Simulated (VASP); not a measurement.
# SnSO in VASP: a series of runs

Runs on SnSO. Level: PBE+D3(BJ). Tasks: single point, relaxation of the atoms.

Program: VASP 6.6.1. These are calculated values, not measurements. Logs are shortened: lines on timing, memory, paths and dates and some standing lists are left out, and cuts for length are marked.

## 1. Starting point

The cell holds a slab with vacuum, 3 atoms: a = 3.440 Å, b = 3.440 Å, c = 32.000 Å, α = 90.00°, β = 90.00°, γ = 120.00°.

The cell was built by a generator and needn't be a form met in nature.

## 2. Single point, PBE+D3(BJ)

INCAR

```
  ALGO = Normal
  DIPOL = 0.5 0.5 0.500
  EDIFF = 1E-6
  ENCUT = 520
  GGA = PE
  IDIPOL = 3
  ISIF = 2
  ISMEAR = 0
  IVDW = 12
  LASPH = T
  LCHARG = F
  LDIPOL = T
  LREAL = F
  LWAVE = F
  NBANDS = 20
  NELM = 100
  PREC = Accurate
  SIGMA = 0.02
```

KPOINTS

```
k-points
0
Gamma
  9 9 1
```

POSCAR

```
SnSO
1.0
    3.4400254528      0.0000000000      0.0000000000
   -1.7200127264      2.9791494318      0.0000000000
    0.0000000000      0.0000000000     32.0000000000
Sn O S
1 1 1
Direct
    0.0000000000      0.0000000000      0.5061539409
    0.3333333333      0.6666666667      0.5358593562
    0.6666666667      0.3333333333      0.4579867029
```

Potentials or basis: VASP PAW PBE potentials, release 64 (Sn_d, O, S).

The run is started by

```sh
$ cat potpaw_PBE.64/Sn_d/POTCAR potpaw_PBE.64/O/POTCAR potpaw_PBE.64/S/POTCAR > POTCAR
$ mpirun -np 1 vasp_std > vasp.out
```

OUTCAR:

```text
EDIFF = 1E-6
   ENCUT = 520
   GGA = PE
   ISIF = 2
   ISMEAR = 0
   IVDW = 12
   LASPH = T
   LREAL = F
   NELM = 100
   PREC = Accurate
 IVDW          = 12

 ion  position               nearest neighbor table
   1  0.000  0.000  0.506-   2 2.20   2 2.20   2 2.20   3 2.51   3 2.51   3 2.51
   2  0.333  0.667  0.536-   1 2.20   1 2.20   1 2.20
   3  0.667  0.333  0.458-   1 2.51   1 2.51   1 2.51

  LATTYP: Found a hexagonal cell.
 ALAT       =     3.4400254528
 C/A-ratio  =     9.3022567533

  Lattice vectors:

 A1 = (   3.4400254528,   0.0000000000,   0.0000000000)
 A2 = (  -1.7200127264,   2.9791494318,   0.0000000000)
 A3 = (   0.0000000000,   0.0000000000,  32.0000000000)

Analysis of symmetry for initial positions (statically):
=====================================================================
 Subroutine PRICEL returns:
 Original cell was already a primitive cell.

 Routine SETGRP: Setting up the symmetry group for a
 hexagonal supercell.

 Subroutine GETGRP returns: Found  6 space group operations
 (whereof  6 operations were pure point group operations)
 out of a pool of 24 trial point group operations.

The static configuration has the point symmetry C_3v.

Analysis of symmetry for dynamics (positions and initial velocities):
=====================================================================
 Subroutine PRICEL returns:
 Original cell was already a primitive cell.

 Routine SETGRP: Setting up the symmetry group for a
 hexagonal supercell.

 Subroutine GETGRP returns: Found  6 space group operations
 (whereof  6 operations were pure point group operations)
 out of a pool of 24 trial point group operations.

The dynamic configuration has the point symmetry C_3v.

 Subroutine INISYM returns: Found  6 space group operations
 (whereof  6 operations are pure point group operations),
 and found     1 'primitive' translations

----------------------------------------------------------------------------------------

                                     Primitive cell

  volume of cell :     327.9472

  direct lattice vectors                    reciprocal lattice vectors
     3.440025453  0.000000000  0.000000000     0.290695524  0.167833139  0.000000000
    -1.720012726  2.979149432  0.000000000     0.000000000  0.335666278  0.000000000
     0.000000000  0.000000000 32.000000000     0.000000000  0.000000000  0.031250000

  length of vectors
     3.440025453  3.440025453 32.000000000     0.335666278  0.335666278  0.031250000

  position of ions in fractional coordinates (direct lattice)
     0.000000000  0.000000000  0.506153941
     0.333333333  0.666666667  0.535859356
     0.666666667  0.333333333  0.457986703

  ion indices of the primitive-cell ions
   primitive index   ion index
                 1           1
                 2           2
                 3           3

----------------------------------------------------------------------------------------

 KPOINTS: k-points

Automatic generation of k-mesh.
 Grid dimensions read from file:
 generate k-points for:    9    9    1

 Generating k-lattice:

  Cartesian coordinates                     Fractional coordinates (reciprocal lattice)
     0.032299503  0.018648127  0.000000000     0.111111111  0.000000000  0.000000000
     0.000000000  0.037296253  0.000000000     0.000000000  0.111111111  0.000000000
     0.000000000  0.000000000  0.031250000     0.000000000  0.000000000  1.000000000

  Length of vectors
     0.037296253  0.037296253  0.031250000

  Shift w.r.t. Gamma in fractional coordinates (k-lattice)
     0.000000000  0.000000000  0.000000000

 Subroutine IBZKPT returns following result:
 ===========================================

 Found     12 irreducible k-points:

 Following reciprocal coordinates:
            Coordinates               Weight
  0.000000  0.000000  0.000000      1.000000
  0.111111 -0.000000  0.000000      6.000000
  0.222222 -0.000000  0.000000      6.000000
  0.333333  0.000000  0.000000      6.000000
  0.444444 -0.000000  0.000000      6.000000
  0.111111  0.111111  0.000000      6.000000
  0.222222  0.111111  0.000000     12.000000
  0.333333  0.111111  0.000000     12.000000
  0.444444  0.111111  0.000000      6.000000
  0.222222  0.222222  0.000000      6.000000
  0.333333  0.222222  0.000000     12.000000
  0.333333  0.333333  0.000000      2.000000
   k-points           NKPTS =     12   k-points in BZ     NKDIM =     12   number of bands    NBANDS=     20
   number of dos      NEDOS =    301   number of ions     NIONS =      3
   total plane-waves  NPLWV = 188160
   dimension x,y,z NGX =    28 NGY =   28 NGZ =  240
   dimension x,y,z NGXF=    56 NGYF=   56 NGZF=  480
   ions per type =               1   1   1
   NGX,Y,Z   is equivalent  to a cutoff of  13.53, 13.53, 12.47 a.u.
   NGXF,Y,Z  is equivalent  to a cutoff of  27.06, 27.06, 24.94 a.u.
 SYSTEM =  unknown system
   PREC   = accura    normal or accurate (medium, high low for compatibility)
   ISTART =      0    job   : 0-new  1-cont  2-samecut
   ICHARG =      2    charge: 1-file 2-atom 10-const
   ISPIN  =      1    spin polarized calculation?
   LNONCOLLINEAR =      F non collinear calculations
   LSORBIT =      F    spin-orbit coupling
   LASPH  =      T    aspherical Exc in radial PAW
   ENCUT  =  520.0 eV  38.22 Ry    6.18 a.u.   6.40  6.40 59.50*2*pi/ulx,y,z
   NELM   =    100;   NELMIN=  2; NELMDL= -5     # of ELM steps
   EDIFF  = 0.1E-05   stopping-criterion for ELM
   LREAL  =      F    real-space projection
   EDIFFG = 0.1E-04   stopping-criterion for IOM
   NSW    =      0    number of steps for IOM
   IBRION =     -1    ionic relax: 0-MD 1-quasi-New 2-CG
   NFREE  =      0    steps in history (QN), initial steepest desc. (CG)
   ISIF   =      2    stress and relaxation
   ISYM   =      2    0-nonsym 1-usesym 2-fastsym
   POTIM  = 0.5000    time-step for ionic-motion
   TEBEG  =    0.0;   TEEND  =   0.0 temperature during run
   PSTRESS=    0.0 pullay stress
   NELECT =      26.0000    total number of electrons
   NUPDOWN=      -1.0000    fix difference up-down
   EMIN   =  10.00;   EMAX   =-10.00  energy-range for DOS
   EFERMI =   0.00;   METHOD = LEGACY
   ISMEAR =     0;   SIGMA  =   0.02  broadening in eV -4-tet -1-fermi 0-gaus
   EFERMI_NEDOS =   21; number of points for ismear=-14 and -15
   IALGO  =     38    algorithm
   IMIX   =      4    mixing-type and parameters
     AMIX     =   0.40;   BMIX     =  1.00
     AMIX_MAG =   1.60;   BMIX_MAG =  1.00
  volume/ion in A,a.u.               =     109.32       737.70
  Fermi-wavevector in a.u.,A,eV,Ry     =   0.703285  1.329016  6.729573  0.494610
  Thomas-Fermi vector in A             =   1.788214
   LORBIT       =      0    0 simple, 1 ext, 2 COOP (PROOUT), +10 PAW based schemes
   GGA     = PE    functional components
   LHFCALC =     F    Hartree Fock is set to
   AEXX    =    0.0000 exact exchange contribution
   IVDW    =    12    specifies the selected vdW correction
   LEPSILON=     F    determine dielectric tensor
   LRPA    =     F    only Hartree local field effects (RPA)
 non-spin polarized calculation
 Gauss-broadening in eV      SIGMA  =   0.02
  energy-cutoff  :      520.00
  volume of cell :      327.95
 maximum number of plane-waves:      8883
 NGX is ok and might be reduce to    28
   NGX = 13   NGY = 13   NGZ =119

 dipolmoment           0.000000      0.000000     -0.006711 electrons x Angstroem

 number of electron      26.0000009 magnetization

 dipolmoment           0.000000      0.000000      0.008240 electrons x Angstroem

 Free energy of the ion-electron system (eV)
  ---------------------------------------------------
  ext. energy  EPLUGINS =         0.00000000
  ---------------------------------------------------
  free energy    TOTEN  =       -15.20709479 eV

  energy without entropy =      -15.20709479  energy(sigma->0) =      -15.20709479

 E-fermi :  -4.2659     XC(G=0):  -1.9553

 val. band max:       -4.4064593634   @ k =   0.0000   0.0000   0.0000
 cond. band min:      -3.5959814023   @ k =   0.0000   0.0000   0.0000
 fundamental gap:      0.8104779611
 Fermi energy:        -4.2659482039

 k-point     1 :       0.0000    0.0000    0.0000
  band No.  band energies     occupation
      1     -25.7496      2.00000
      2     -25.6944      2.00000
      3     -25.6944      2.00000
      4     -25.6038      2.00000
      5     -25.6038      2.00000
      6     -22.6112      2.00000
[... 12 lines left out ...]
     19       2.1714      0.00000
     20       2.4394      0.00000

 k-point     2 :       0.1111   -0.0000    0.0000
  band No.  band energies     occupation
      1     -25.7706      2.00000
      2     -25.6932      2.00000
      3     -25.6818      2.00000
      4     -25.6125      2.00000
      5     -25.6025      2.00000
      6     -22.5150      2.00000
[... 12 lines left out ...]
     19       2.3620      0.00000
     20       2.4333      0.00000

 k-point     3 :       0.2222   -0.0000    0.0000
  band No.  band energies     occupation
      1     -25.8506      2.00000
      2     -25.6701      2.00000
      3     -25.6592      2.00000
      4     -25.6243      2.00000
      5     -25.5895      2.00000
      6     -22.2600      2.00000
[... 12 lines left out ...]
     19       2.9358      0.00000
     20       3.0487      0.00000

 k-point     4 :       0.3333    0.0000    0.0000
  band No.  band energies     occupation
      1     -25.9446      2.00000
      2     -25.6678      2.00000
      3     -25.6525      2.00000
      4     -25.6061      2.00000
      5     -25.5551      2.00000
      6     -21.9452      2.00000
[... 12 lines left out ...]
     19       3.5895      0.00000
     20       3.7830      0.00000

 k-point     5 :       0.4444   -0.0000    0.0000
  band No.  band energies     occupation
      1     -26.0040      2.00000
      2     -25.6768      2.00000
      3     -25.6539      2.00000
      4     -25.5834      2.00000
      5     -25.5266      2.00000
      6     -21.7216      2.00000
[... 12 lines left out ...]
     19       4.4089      0.00000
     20       5.0032      0.00000

 k-point     6 :       0.1111    0.1111    0.0000
  band No.  band energies     occupation
      1     -25.8196      2.00000
      2     -25.6904      2.00000
      3     -25.6562      2.00000
      4     -25.6236      2.00000
      5     -25.5948      2.00000
      6     -22.3386      2.00000
[... 12 lines left out ...]
     19       2.7090      0.00000
     20       2.8230      0.00000

 k-point     7 :       0.2222    0.1111    0.0000
  band No.  band energies     occupation
      1     -25.8992      2.00000
      2     -25.6779      2.00000
      3     -25.6479      2.00000
      4     -25.6257      2.00000
      5     -25.5675      2.00000
      6     -22.0488      2.00000
[... 12 lines left out ...]
     19       3.2856      0.00000
     20       3.4919      0.00000

 k-point     8 :       0.3333    0.1111    0.0000
  band No.  band energies     occupation
      1     -25.9690      2.00000
      2     -25.6743      2.00000
      3     -25.6594      2.00000
      4     -25.5993      2.00000
      5     -25.5430      2.00000
      6     -21.7701      2.00000
[... 12 lines left out ...]
     19       4.1397      0.00000
     20       4.4448      0.00000

 k-point     9 :       0.4444    0.1111    0.0000
  band No.  band energies     occupation
      1     -25.9961      2.00000
      2     -25.6749      2.00000
      3     -25.6651      2.00000
      4     -25.5827      2.00000
      5     -25.5362      2.00000
      6     -21.6525      2.00000
[... 12 lines left out ...]
     19       4.9660      0.00000
     20       5.7275      0.00000

 k-point    10 :       0.2222    0.2222    0.0000
  band No.  band energies     occupation
      1     -25.9381      2.00000
      2     -25.6949      2.00000
      3     -25.6347      2.00000
      4     -25.6294      2.00000
      5     -25.5506      2.00000
      6     -21.7860      2.00000
[... 12 lines left out ...]
     19       4.1530      0.00000
     20       4.3854      0.00000

 k-point    11 :       0.3333    0.2222    0.0000
  band No.  band energies     occupation
      1     -25.9600      2.00000
      2     -25.7096      2.00000
      3     -25.6392      2.00000
      4     -25.5997      2.00000
      5     -25.5590      2.00000
      6     -21.6000      2.00000
[... 12 lines left out ...]
     19       5.0656      0.00000
     20       5.5239      0.00000

 k-point    12 :       0.3333    0.3333    0.0000
  band No.  band energies     occupation
      1     -25.9470      2.00000
      2     -25.7326      2.00000
      3     -25.6105      2.00000
      4     -25.6009      2.00000
      5     -25.5867      2.00000
      6     -21.5287      2.00000
[... 12 lines left out ...]
     19       5.7383      0.00000
     20       5.7652      0.00000

------------------------ aborting loop because EDIFF is reached ----------------------------------------

 vacuum level on the upper side and lower side of the slab       (xc-potential included)         0.040        -0.079

 Edisp (eV)   -0.52984

 E8    (eV) :    -0.2295

  FORCE on cell =-STRESS in cart. coord.  units (eV):
  Direction    XX          YY          ZZ          XY          YZ          ZX
  --------------------------------------------------------------------------------------
  -------------------------------------------------------------------------------------
  Total       0.04164     0.04164    -0.03908     0.00000     0.00000     0.00000
  in kB       0.20343     0.20343    -0.19093     0.00000     0.00000     0.00000
  external pressure =        0.07 kB  Pullay stress =        0.00 kB

 VOLUME and BASIS-vectors are now :
 -----------------------------------------------------------------------------
  energy-cutoff  :      520.00
  volume of cell :      327.95
      direct lattice vectors                 reciprocal lattice vectors
     3.440025453  0.000000000  0.000000000     0.290695524  0.167833139  0.000000000
    -1.720012726  2.979149432  0.000000000     0.000000000  0.335666278  0.000000000
     0.000000000  0.000000000 32.000000000     0.000000000  0.000000000  0.031250000

 POSITION                                       TOTAL-FORCE (eV/Angst)
 -----------------------------------------------------------------------------------
      0.00000      0.00000     16.19693         0.000000     -0.000000     -0.068138
     -0.00000      1.98610     17.14750        -0.000000      0.000000      0.042910
      1.72001      0.99305     14.65557         0.000000     -0.000000      0.025227
 -----------------------------------------------------------------------------------
    total drift:                                0.000000     -0.000000      0.001538

  FREE ENERGIE OF THE ION-ELECTRON SYSTEM (eV)
  ---------------------------------------------------
  free  energy   TOTEN  =       -15.7369394525 eV

  energy  without entropy=      -15.7369394525  energy(sigma->0) =      -15.73693945

 vacuum level on the upper side and lower side of the slab         1.965         1.821
```

Run time: 2 min. Hardware: 1 thread of Intel Xeon Platinum 8488C (Sapphire Rapids), shared host; peak memory 0.48 GiB.

Results:

| Quantity | Value |
| --- | --- |
| Free energy | -15.7369 eV |
| Largest force | 0.068 eV/Å |
| Band gap on the k mesh | 0.81 eV, direct |
| Dispersion energy per atom | -0.177 eV |

Forces on the atoms (eV/Å):
```
Sn   0.000  0.000 -0.068
O    0.000  0.000  0.043
S    0.000  0.000  0.025
```

Levels at points of the mesh, in eV from the valence-band top:
```csv
k point,band 11,band 12,band 13,band 14,band 15,band 16
"(0.00, 0.00, 0.00)",-1.71,0.00,0.00,0.81,4.67,5.88
```

Caveat: spin-orbit coupling is left out, which moves the levels of the heavy elements.

## 3. Single point, PBE+D3(BJ)

INCAR

```
ALGO = Normal
DIPOL = 0.5 0.5 0.500
EDIFF = 1E-6
ENCUT = 520
GGA = PE
IDIPOL = 3
ISIF = 2
ISMEAR = 0
IVDW = 12
LASPH = T
LCHARG = F
LDIPOL = T
LREAL = F
LWAVE = F
NBANDS = 20
NELM = 100
PREC = Accurate
SIGMA = 0.02
```

KPOINTS is that of step 2.

POSCAR

```
SnSO
1.0
    3.4402991252      0.0000000000      0.0000000000
   -1.7201495626      2.9793864390      0.0000000000
    0.0000000000      0.0000000000     32.0000000000
Sn O S
1 1 1
Direct
    0.0000000000      0.0000000000      0.5061503060
    0.3333333333      0.6666666667      0.5358362355
    0.6666666667      0.3333333333      0.4580134585
```

Potentials or basis: VASP PAW PBE potentials, release 64 (Sn_d, O, S).

The run is started by

```sh
$ cat potpaw_PBE.64/Sn_d/POTCAR potpaw_PBE.64/O/POTCAR potpaw_PBE.64/S/POTCAR > POTCAR
$ mpirun -np 1 vasp_std > vasp.out
```

Wall time 1.9 min (1 thread of Intel Xeon Platinum 8488C (Sapphire Rapids), shared host); peak memory 0.48 GiB.

Results (log left out):

```yaml
Free_energy: -15.7369 eV
Largest_force: 0.062 eV/Å
Band_gap_on_the_k_mesh: 0.82 eV, direct
Dispersion_energy_per_atom: -0.177 eV
```

Forces in eV/Å, atoms in the order of the input:
```
Sn   0.000  0.000 -0.062
O    0.000  0.000  0.048
S    0.000  0.000  0.014
```

Levels at points of the mesh, in eV from the valence-band top:
```csv
k point,band 9,band 10,band 11,band 12,band 13,band 14,band 15,band 16,band 17,band 18
"(0.00, 0.00, 0.00)",-2.73,-2.73,-1.71,0.00,0.00,0.82,4.67,5.89,6.10,6.37
```

Caveat: spin-orbit coupling is left out, which moves the levels of the heavy elements.

## 4. Single point, PBE+D3(BJ) (biaxial strain +0.070, atoms relaxed)

INCAR

```
SYSTEM = SnSO
PREC = Accurate
ENCUT = 520
EDIFF = 1E-7
ISMEAR = 0
SIGMA = 0.02
LREAL = .False.
LASPH = .True.
NELM = 100
ALGO = Normal
ISIF = 2
LWAVE = .False.
LCHARG = .True.
LDIPOL = .True.
IDIPOL = 3
DIPOL = 0.5 0.5 0.500
GGA = PE
IVDW = 12
LELF = .True.
LVHAR = .True.
LVACPOTAV = .True.
NBANDS = 20
```

KPOINTS

```
regular mesh
0
Gamma
  9 9 1
  0 0 0
```

POSCAR

```
SnSO
1.0
    3.6808272345      0.0000000000      0.0000000000
   -1.8404136173      3.1876898920      0.0000000000
    0.0000000000      0.0000000000     32.0000000000
Sn O S
1 1 1
Direct
    0.0000000000      0.0000000000      0.5063670243
    0.3333333333      0.6666666667      0.5323779043
    0.6666666667      0.3333333333      0.4612550714
```

The run is started by

```sh
$ cat potpaw_PBE.64/Sn_d/POTCAR potpaw_PBE.64/O/POTCAR potpaw_PBE.64/S/POTCAR > POTCAR
$ mpirun -np 1 vasp_std > vasp.out
```

It took 2.2 min on 1 thread of Intel Xeon Platinum 8488C (Sapphire Rapids), shared host; peak memory 0.49 GiB.

Results (log left out):

```yaml
Free_energy: -15.4465 eV
Largest_force: 0.036 eV/Å
Band_gap_on_the_k_mesh: 1.22 eV, direct
Dispersion_energy_per_atom: -0.155 eV
Ionisation_potential_of_the_upper_face: 6.96 eV
```

Forces on the atoms (eV/Å):
```
Sn   0.000  0.000 -0.036
O    0.000  0.000  0.021
S    0.000  0.000  0.015
```

Levels at points of the mesh, in eV from the valence-band top:
```tsv
k point	band 11	band 12	band 13	band 14	band 15	band 16
(0.00, 0.00, 0.00)	-0.68	0.00	0.00	1.22	4.32	6.55
```

Caveat: spin-orbit coupling is left out, which moves the levels of the heavy elements.

(Part 1 of 2 ends here.)
